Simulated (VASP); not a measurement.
Output of a VASP run:

### OUTCAR
```
 ion  position               nearest neighbor table
   1  0.329  0.671  0.250-   2 3.18   2 3.18   2 3.18   2 3.18   2 3.20   2 3.20
   2  0.667  0.333  0.750-   1 3.18   1 3.18   1 3.18   1 3.18   1 3.20   1 3.20
  LATTYP: Found a hexagonal cell.
 ALAT       =     3.2288926386
 C/A-ratio  =     1.6021943152
 Subroutine PRICEL returns:
 Original cell was already a primitive cell.
 Subroutine GETGRP returns: Found  8 space group operations
The static configuration has the point symmetry C_1h.
 The point group associated with its full space group is D_2h.
The dynamic configuration has the point symmetry C_1h.
 Subroutine INISYM returns: Found  8 space group operations
 Subroutine IBZKPT returns following result:
 Found    215 irreducible k-points:

 Following reciprocal coordinates:
            Coordinates               Weight
  0.000000  0.000000  0.000000      1.000000
  0.083333  0.000000  0.000000      4.000000
 -0.083333  0.083333  0.000000      2.000000
  0.166667  0.000000  0.000000      4.000000
 -0.166667  0.166667  0.000000      2.000000
  0.250000  0.000000  0.000000      4.000000
 -0.250000  0.250000  0.000000      2.000000
  0.333333  0.000000  0.000000      4.000000
 -0.333333  0.333333  0.000000      2.000000
  0.416667  0.000000  0.000000      4.000000
 -0.416667  0.416667  0.000000      2.000000
  0.500000  0.000000  0.000000      2.000000
  0.500000  0.500000  0.000000      1.000000
  0.083333  0.083333  0.000000      2.000000
 -0.083333  0.166667  0.000000      4.000000
  0.166667  0.083333  0.000000      4.000000
 -0.083333  0.250000  0.000000      4.000000
 -0.250000  0.166667  0.000000      4.000000
  0.250000  0.083333  0.000000      4.000000
 -0.083333  0.333333  0.000000      4.000000
 -0.333333  0.250000  0.000000      4.000000
  0.333333  0.083333  0.000000      4.000000
 -0.083333  0.416667  0.000000      4.000000
 -0.416667  0.333333  0.000000      4.000000
  0.416667  0.083333  0.000000      4.000000
 -0.083333  0.500000  0.000000      4.000000
  0.500000  0.416667  0.000000      4.000000
  0.166667  0.166667  0.000000      2.000000
 -0.166667  0.333333  0.000000      4.000000
  0.250000  0.166667  0.000000      4.000000
 -0.166667  0.416667  0.000000      4.000000
 -0.416667  0.250000  0.000000      4.000000
  0.333333  0.166667  0.000000      4.000000
 -0.166667  0.500000  0.000000      4.000000
  0.500000  0.333333  0.000000      4.000000
  0.416667  0.166667  0.000000      4.000000
  0.416667  0.416667  0.000000      2.000000
  0.250000  0.250000  0.000000      2.000000
 -0.250000  0.500000  0.000000      4.000000
  0.333333  0.250000  0.000000      4.000000
   k-points           NKPTS =    215   k-points in BZ     NKDIM =    215   number of bands    NBANDS=     16
   number of dos      NEDOS =    301   number of ions     NIONS =      2
   total plane-waves  NPLWV =  23040
   dimension x,y,z NGX =    24 NGY =   24 NGZ =   40
   dimension x,y,z NGXF=    48 NGYF=   48 NGZF=   80
   ions per type =               2
   PREC   = accura    normal or accurate (medium, high low for compatibility)
   ISTART =      0    job   : 0-new  1-cont  2-samecut
   ICHARG =      2    charge: 1-file 2-atom 10-const
   ISPIN  =      1    spin polarized calculation?
   LNONCOLLINEAR =      F non collinear calculations
   LSORBIT =      F    spin-orbit coupling
   INIWAV =      1    electr: 0-lowe 1-rand  2-diag
   ENCUT  =  480.0 eV  35.28 Ry    5.94 a.u.   5.77  5.77  9.24*2*pi/ulx,y,z
   NELM   =    100;   NELMIN=  2; NELMDL= -5     # of ELM steps
   EDIFF  = 0.1E-06   stopping-criterion for ELM
   LREAL  =      F    real-space projection
   NLSPLINE    = F    spline interpolate recip. space projectors
   LMAXMIX     =    4 max onsite mixed and CHGCAR
   VOSKOWN=      0    Vosko Wilk Nusair interpolation
   EDIFFG = 0.1E-05   stopping-criterion for IOM
   NSW    =      0    number of steps for IOM
...
```

**OSZICAR**
```
       N       E                     dE             d eps       ncg     rms          rms(c)
DAV:   1     0.207836133251E+03    0.20784E+03   -0.13148E+04  6888   0.140E+03
DAV:   2    -0.375995728576E+01   -0.21160E+03   -0.20978E+03  8664   0.403E+02
DAV:   3    -0.175224355826E+02   -0.13762E+02   -0.13628E+02 13128   0.753E+01
DAV:   4    -0.177486110538E+02   -0.22618E+00   -0.22599E+00  7344   0.110E+01
DAV:   5    -0.177548971806E+02   -0.62861E-02   -0.62853E-02 11144   0.125E+00    0.142E+01
DAV:   6    -0.171506076247E+02    0.60429E+00   -0.96967E-01  7088   0.869E+00    0.558E+00
DAV:   7    -0.170321865936E+02    0.11842E+00   -0.63485E-01 10048   0.612E+00    0.113E+00
DAV:   8    -0.170378923048E+02   -0.57057E-02   -0.39058E-02  8968   0.167E+00    0.296E-01
DAV:   9    -0.170381641109E+02   -0.27181E-03   -0.20126E-03  8408   0.481E-01    0.366E-02
DAV:  10    -0.170381173505E+02    0.46760E-04   -0.53414E-05 10072   0.495E-02    0.235E-02
DAV:  11    -0.170381166860E+02    0.66451E-06   -0.11175E-05  7560   0.428E-02    0.353E-03
DAV:  12    -0.170381167157E+02   -0.29776E-07   -0.40672E-07  8200   0.462E-03
   1 F= -.17038117E+02 E0= -.17038194E+02  d E =0.232477E-03
```

File OUTCAR:
```
------------------------ aborting loop because EDIFF is reached ----------------------------------------
  FORCE on cell =-STRESS in cart. coord.  units (eV):
  Direction    XX          YY          ZZ          XY          YZ          ZX
  --------------------------------------------------------------------------------------
  Total        0.1510398      0.0627389     -0.0019101     -0.0000000     -0.0000000      0.0000000
  in kB        5.1807814      2.1519932     -0.0655176     -0.0000000     -0.0000000      0.0000000
  external PRESSURE =       2.4224190 kB  Pullay stress =       0.0000000 kB
  volume of cell :       46.71
      direct lattice vectors                 reciprocal lattice vectors
     1.614446343 -2.796303038  0.000000000     0.309703696 -0.178807516  0.000000000
     1.614446343  2.796303038  0.000000000     0.309703696  0.178807516  0.000000000
     0.000000000  0.000000000  5.173313430     0.000000000  0.000000000  0.193299713
 POSITION                                       TOTAL-FORCE (eV/Angst)
 -----------------------------------------------------------------------------------
      1.61445      0.95710      1.29333         0.000000     -0.029301      0.000000
      1.61445     -0.93210      3.87999         0.000000      0.029301      0.000000
 -----------------------------------------------------------------------------------
    total drift:                               -0.000000     -0.000001      0.000000
  FREE ENERGIE OF THE ION-ELECTRON SYSTEM (eV)
  ---------------------------------------------------
  free  energy   TOTEN  =       -17.0381167157 eV

  energy  without entropy=      -17.0383491929  energy(sigma->0) =      -17.03819421
```
(Selected blocks of OUTCAR.)

**POSCAR**
```
Zr
1
    1.6144463427    -2.7963030376    -0.0000000000
    1.6144463427     2.7963030376    -0.0000000000
    0.0000000000     0.0000000000     5.1733134300
Zr
2
Direct
  0.3288628121   0.6711371879   0.2500000000
  0.6666670000   0.3333330000   0.7500000000
```

Question: Reconstruct the remaining input files.

Answer: This is not unique; one that fits is the input of the run itself, PBE GGA, plane waves, VASP's PBE PAW potentials (set 64).

INCAR:
```
LWAVE = .False.
SYSTEM = Zr
LASPH = .True.
NELM = 100   # most electronic steps
PREC = Accurate
LREAL = .False.
LCHARG = .False.
GGA = PE
ENCUT = 480   # plane-wave cut-off (eV)
ALGO = Normal
ISIF = 2   # forces and stress, cell fixed
EDIFF = 1E-7   # SCF stop (eV)
SIGMA = 0.1
ISMEAR = 1
LMAXMIX = 4   # l cut-off of mixed one-centre charges
```

KPOINTS:
```
Automatic mesh
0
Gamma
12 12 8
0 0 0
```

POTCAR, in this order: Zr_sv (PBE.64 set). Program: vasp_std.

The compound is Zr in the hcp structure. This cell was strained or had an atom moved on purpose.
